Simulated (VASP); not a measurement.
# GdRh (P1) in VASP: single point with PBE

Aim: the single point of GdRh with PBE.

Everything below comes from runs of VASP 6.6.1. Logs are shortened: lines on timing, memory, paths and dates and some standing lists are left out, and cuts for length are marked.

**1. The cell of the first run**

The typed cell holds 2 atoms: a = 3.468 Å, b = 3.458 Å, c = 3.838 Å, α = 88.94°, β = 90.14°, γ = 90.46°.

**2. Single point, PBE, collinear spin, ferrimagnetic start**

Contents of POSCAR:

```
GdRh
1.0
    3.4676300000     -0.0138620000     -0.0040150000
   -0.0138620000      3.4582630000      0.0317570000
   -0.0045010000      0.0356040000      3.8381940000
Rh Gd
1 1
Direct
    0.9849740000      0.9813890000      0.0336840000
    0.4857090000      0.5122360000      0.4940210000
```

Contents of INCAR.step1:

```
ALGO = Normal ; EDIFF = 1E-6
ENCUT = 520 ; GGA = PE
ISIF = 2 ; ISMEAR = -1
ISPIN = 2 ; LASPH = T
LCHARG = T ; LMAXMIX = 6
LREAL = F ; LWAVE = F
MAGMOM = 1 -7 ; NBANDS = 28
NELM = 150 ; PREC = Accurate
SIGMA = 0.1
```

Contents of KPOINTS.step1:

```
k-points
0
Gamma
  5 5 5
```

Contents of INCAR.step2:

```
ALGO = Normal ; EDIFF = 1E-6
ENCUT = 520 ; GGA = PE
ICHARG = 11 ; ISIF = 2
ISMEAR = -5 ; ISPIN = 2
LASPH = T ; LCHARG = F
LMAXMIX = 6 ; LORBIT = 11
LREAL = F ; LWAVE = F
MAGMOM = 1 -7 ; NBANDS = 28
NEDOS = 1001 ; NELM = 150
PREC = Accurate ; SIGMA = 0.1
```

Contents of KPOINTS.step2:

```
k-points
0
Gamma
  8 8 8
```

Potentials or basis: VASP PAW PBE potentials, release 64 (Rh_pv, Gd).

The run is started by

```
cat potpaw_PBE.64/Rh_pv/POTCAR potpaw_PBE.64/Gd/POTCAR > POTCAR
cp INCAR.step1 INCAR
cp KPOINTS.step1 KPOINTS
mpirun -np 1 vasp_std > vasp.out
cp INCAR.step2 INCAR
cp KPOINTS.step2 KPOINTS
mpirun -np 1 vasp_std > vasp.out
```

OUTCAR:

```text
EDIFF = 1E-6
   ENCUT = 520
   GGA = PE
   ICHARG = 11
   ISIF = 2
   ISMEAR = -5
   ISPIN = 2
   LASPH = T
   LORBIT = 11
   LREAL = F
   NELM = 150
   PREC = Accurate

 ion  position               nearest neighbor table
   1  0.985  0.981  0.034-   2 2.94   2 2.95   2 3.09   2 3.11   2 3.16   2 3.18   2 3.24   2 3.25

   2  0.486  0.512  0.494-   1 2.94   1 2.95   1 3.09   1 3.11   1 3.16   1 3.18   1 3.24   1 3.25

  LATTYP: Found a triclinic cell.
 ALAT       =     3.4584365889
 B/A-ratio  =     1.4104134453
 C/A-ratio  =     3.0675626037
 COS(alpha) =     0.0016580765
 COS(beta)  =     0.6639033845
 COS(gamma) =     0.7033133090

  Lattice vectors:

 A1 = (   0.0138620000,  -3.4582630000,  -0.0317570000)
 A2 = (  -3.4537680000,  -3.4444010000,  -0.0277420000)
 A3 = (   6.9674850000,  -6.9798540000,  -3.9097380000)

Analysis of symmetry for initial positions (statically):
=====================================================================
 Subroutine PRICEL returns:
 Original cell was already a primitive cell.

 Routine SETGRP: Setting up the symmetry group for a
 triclinic supercell.

 Subroutine GETGRP returns: Found  1 space group operations
 (whereof  1 operations were pure point group operations)
 out of a pool of  2 trial point group operations.

The static configuration has the point symmetry C_1 .

Analysis of symmetry for dynamics (positions and initial velocities):
=====================================================================
 Subroutine PRICEL returns:
 Original cell was already a primitive cell.

 Routine SETGRP: Setting up the symmetry group for a
 triclinic supercell.

 Subroutine GETGRP returns: Found  1 space group operations
 (whereof  1 operations were pure point group operations)
 out of a pool of  2 trial point group operations.

The dynamic configuration has the point symmetry C_1 .

Analysis of structural, dynamic, and magnetic symmetry:
=====================================================================
 Subroutine PRICEL returns:
 Original cell was already a primitive cell.

 Routine SETGRP: Setting up the symmetry group for a
 triclinic supercell.

 Subroutine GETGRP returns: Found  1 space group operations
 (whereof  1 operations were pure point group operations)
 out of a pool of  2 trial point group operations.

The overall configuration has the point symmetry C_1 .

 Subroutine INISYM returns: Found  1 space group operations
 (whereof  1 operations are pure point group operations),
 and found     1 'primitive' translations

----------------------------------------------------------------------------------------

                                     Primitive cell

  volume of cell :      46.0228

  direct lattice vectors                    reciprocal lattice vectors
     3.467630000 -0.013862000 -0.004015000     0.288386390  0.001152952  0.000327492
    -0.013862000  3.458263000  0.031757000     0.001152952  0.289191751 -0.002681259
    -0.004501000  0.035604000  3.838194000     0.000292131 -0.002391550  0.260561729

  length of vectors
     3.467660031  3.458436589  3.838361771     0.288388881  0.289206478  0.260572868

  position of ions in fractional coordinates (direct lattice)
     0.984974000  0.981389000  0.033684000
     0.485709000  0.512236000  0.494021000

  ion indices of the primitive-cell ions
   primitive index   ion index
                 1           1
                 2           2

----------------------------------------------------------------------------------------

 KPOINTS: k-points

Automatic generation of k-mesh.
 Grid dimensions read from file:
 generate k-points for:    8    8    8

 Generating k-lattice:

  Cartesian coordinates                     Fractional coordinates (reciprocal lattice)
     0.036048299  0.000144119  0.000040936     0.125000000 -0.000000000 -0.000000000
     0.000144119  0.036148969 -0.000335157     0.000000000  0.125000000  0.000000000
     0.000036516 -0.000298944  0.032570216     0.000000000  0.000000000  0.125000000

  Length of vectors
     0.036048610  0.036150810  0.032571608

  Shift w.r.t. Gamma in fractional coordinates (k-lattice)
     0.000000000  0.000000000  0.000000000

 TETIRR: Found   1536 inequivalent tetrahedra from     3072

 Subroutine IBZKPT returns following result:
 ===========================================

 Found    260 irreducible k-points:

 Following reciprocal coordinates:
            Coordinates               Weight
  0.000000  0.000000  0.000000      1.000000
  0.125000 -0.000000  0.000000      2.000000
  0.250000 -0.000000  0.000000      2.000000
  0.375000 -0.000000  0.000000      2.000000
  0.500000 -0.000000  0.000000      1.000000
  0.000000  0.125000 -0.000000      2.000000
[... 16 lines left out ...]
  0.125000  0.375000  0.000000      2.000000
  0.250000  0.375000  0.000000      2.000000
 [... further k-points ...]
   k-points           NKPTS =    260   k-points in BZ     NKDIM =    260   number of bands    NBANDS=     28
   number of dos      NEDOS =   1001   number of ions     NIONS =      2
   total plane-waves  NPLWV =  23520
   dimension x,y,z NGX =    28 NGY =   28 NGZ =   30
   dimension x,y,z NGXF=    56 NGYF=   56 NGZF=   60
   ions per type =               1   1
   NGX,Y,Z   is equivalent  to a cutoff of  13.42, 13.46, 12.99 a.u.
   NGXF,Y,Z  is equivalent  to a cutoff of  26.85, 26.92, 25.99 a.u.
 SYSTEM =  unknown system
   PREC   = accura    normal or accurate (medium, high low for compatibility)
   ISTART =      0    job   : 0-new  1-cont  2-samecut
   ICHARG =     11    charge: 1-file 2-atom 10-const
   ISPIN  =      2    spin polarized calculation?
   LNONCOLLINEAR =      F non collinear calculations
   LSORBIT =      F    spin-orbit coupling
   LASPH  =      T    aspherical Exc in radial PAW
   ENCUT  =  520.0 eV  38.22 Ry    6.18 a.u.   6.45  6.43  7.14*2*pi/ulx,y,z
   NELM   =    150;   NELMIN=  2; NELMDL=  0     # of ELM steps
   EDIFF  = 0.1E-05   stopping-criterion for ELM
   LREAL  =      F    real-space projection
   EDIFFG = 0.1E-04   stopping-criterion for IOM
   NSW    =      0    number of steps for IOM
   IBRION =     -1    ionic relax: 0-MD 1-quasi-New 2-CG
   NFREE  =      0    steps in history (QN), initial steepest desc. (CG)
   ISIF   =      2    stress and relaxation
   ISYM   =      2    0-nonsym 1-usesym 2-fastsym
   POTIM  = 0.5000    time-step for ionic-motion
   TEBEG  =    0.0;   TEEND  =   0.0 temperature during run
   PSTRESS=    0.0 pullay stress
   NELECT =      33.0000    total number of electrons
   NUPDOWN=      -1.0000    fix difference up-down
   EMIN   =  10.00;   EMAX   =-10.00  energy-range for DOS
   EFERMI =   0.00;   METHOD = LEGACY
   ISMEAR =    -5;   SIGMA  =   0.10  broadening in eV -4-tet -1-fermi 0-gaus
   EFERMI_NEDOS =   21; number of points for ismear=-14 and -15
   IALGO  =     38    algorithm
   IMIX   =      4    mixing-type and parameters
     AMIX     =   0.40;   BMIX     =  1.00
     AMIX_MAG =   1.60;   BMIX_MAG =  1.00
  volume/ion in A,a.u.               =      23.01       155.29
  Fermi-wavevector in a.u.,A,eV,Ry     =   1.465284  2.768985 29.212479  2.147057
  Thomas-Fermi vector in A             =   2.581159
   LORBIT       =     11    0 simple, 1 ext, 2 COOP (PROOUT), +10 PAW based schemes
   GGA     = PE    functional components
   LHFCALC =     F    Hartree Fock is set to
   AEXX    =    0.0000 exact exchange contribution
   IVDW    =     0    specifies the selected vdW correction
   LEPSILON=     F    determine dielectric tensor
   LRPA    =     F    only Hartree local field effects (RPA)
 spin polarized calculation
 Fermi weights with tetrahedron method with Bloechl corrections
  energy-cutoff  :      520.00
  volume of cell :       46.02
 maximum number of plane-waves:      1256
 NGX is ok and might be reduce to    28

 number of electron      33.0000000 magnetization      -7.0341115

 Free energy of the ion-electron system (eV)
  ---------------------------------------------------
  ext. energy  EPLUGINS =         0.00000000
  ---------------------------------------------------
  free energy    TOTEN  =       -20.29647895 eV

  energy without entropy =      -20.29647895  energy(sigma->0) =      -20.29647895

 E-fermi :   5.2701     XC(G=0): -11.3206

 val. band max:        5.4860634522   @ k =   0.5000   0.1250   0.3750
 cond. band min:       5.0334630608   @ k =   0.5000   0.5000   0.5000
 fundamental gap:     -0.4526003914
 Fermi energy:         5.2700833399

 spin component 1

 k-point     1 :       0.0000    0.0000    0.0000
  band No.  band energies     occupation
      1     -40.4431      1.00000
      2     -40.3449      1.00000
      3     -40.3380      1.00000
      4     -36.5305      1.00000
      5     -14.6762      1.00000
      6     -14.5794      1.00000
[... 20 lines left out ...]
     27      14.0185      0.00000
     28      14.1651      0.00000
[... 683 lines left out ...]
 k-point    24 :       0.2500    0.3750    0.0000
  band No.  band energies     occupation
      1     -40.4405      1.00000
      2     -40.3599      1.00000
      3     -40.3532      1.00000
      4     -36.4686      1.00000
      5     -15.1259      1.00000
      6     -14.8553      1.00000
[... 20 lines left out ...]
     27      15.3692      0.00000
     28      17.4677      0.00000

 [... further k-points ...]

 spin component 2

 k-point     1 :       0.0000    0.0000    0.0000
  band No.  band energies     occupation
      1     -40.3804      1.00000
      2     -40.2760      1.00000
      3     -40.2694      1.00000
      4     -39.6616      1.00000
      5     -16.8872      1.00000
      6     -16.8191      1.00000
[... 20 lines left out ...]
     27      13.5459      0.00000
     28      13.6953      0.00000
[... 683 lines left out ...]
 k-point    24 :       0.2500    0.3750    0.0000
  band No.  band energies     occupation
      1     -40.3766      1.00000
      2     -40.2991      1.00000
      3     -40.2843      1.00000
      4     -39.6056      1.00000
      5     -17.2661      1.00000
      6     -17.0448      1.00000
[... 20 lines left out ...]
     27      14.7309      0.00000
     28      16.9569      0.00000

 [... further k-points ...]

------------------------ aborting loop because EDIFF is reached ----------------------------------------

  FORCE on cell =-STRESS in cart. coord.  units (eV):
  Direction    XX          YY          ZZ          XY          YZ          ZX
  --------------------------------------------------------------------------------------
  -------------------------------------------------------------------------------------
  Total       -1.7194041     -1.6642914     -4.5927038      0.0166626     -0.1910398      0.0114392
  in kB      -59.8570553    -57.9384344   -159.8843046      0.5800709     -6.6506065      0.3982282
  external PRESSURE =     -92.5599314 kB  Pullay stress =       0.0000000 kB

 VOLUME and BASIS-vectors are now :
 -----------------------------------------------------------------------------
  energy-cutoff  :      520.00
  volume of cell :       46.02
      direct lattice vectors                 reciprocal lattice vectors
     3.467630000 -0.013862000 -0.004015000     0.288386390  0.001152952  0.000327492
    -0.013862000  3.458263000  0.031757000     0.001152952  0.289191751 -0.002681259
    -0.004501000  0.035604000  3.838194000     0.000292131 -0.002391550  0.260561729

 POSITION                                       TOTAL-FORCE (eV/Angst)
 -----------------------------------------------------------------------------------
      3.40177      3.38145      0.15650         0.004984      0.185119     -0.217319
      1.67493      1.78230      1.91047        -0.004984     -0.185119      0.217319
 -----------------------------------------------------------------------------------
    total drift:                                0.000955     -0.000135      0.017801

  FREE ENERGIE OF THE ION-ELECTRON SYSTEM (eV)
  ---------------------------------------------------
  free  energy   TOTEN  =       -20.2964789494 eV

  energy  without entropy=      -20.2964789494  energy(sigma->0) =      -20.29647895

 total charge

# of ion       s       p       d       f       tot
--------------------------------------------------
    1        0.389   6.102   7.230   0.000  13.721
    2        2.062   5.602   0.510   7.013  15.188
--------------------------------------------------
tot          2.452  11.704   7.740   7.013  28.909

 magnetization (x)

# of ion       s       p       d       f       tot
--------------------------------------------------
    1        0.010  -0.013   0.089   0.000   0.085
    2       -0.004   0.073  -0.089  -6.800  -6.820
--------------------------------------------------
tot          0.006   0.060  -0.000  -6.800  -6.735
```

Wall time 5.2 min (1 thread of AMD EPYC 9R45 (Zen 5), shared host); peak memory 0.58 GiB.

Results:

```yaml
Net_moment: -7.03 μB per cell
Site_moments: Rh +0.09; Gd -6.82 μB
Valence_electrons_inside_the_program's_atomic_spheres: Rh 13.72; Gd 15.19
```

Caveat: the k points lie up to 0.36 Å⁻¹ apart; spin-orbit coupling is left out, which moves the levels of the heavy elements; semilocal functionals describe open f shells poorly, which spoils levels, moments and volumes. The state reached can hang on the start; a lower one may exist.
